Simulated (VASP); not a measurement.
Level of theory: PBEsol GGA, VASP's PBE PAW potentials (set 64) (plane waves; VASP 6.6.1).

Gaps are without spin-orbit coupling.

Q: Order these relaxed crystals by band gap, smallest first: MgTe, F-43m (216); ZnSe, F-43m (216); SnSe2, P-3m1 (164); CsPbCl3, R32 (155).

A: SnSe2, P-3m1 (164) (0.59 eV), ZnSe, F-43m (216) (1.24 eV), CsPbCl3, R32 (155) (1.89 eV), MgTe, F-43m (216) (2.34 eV)
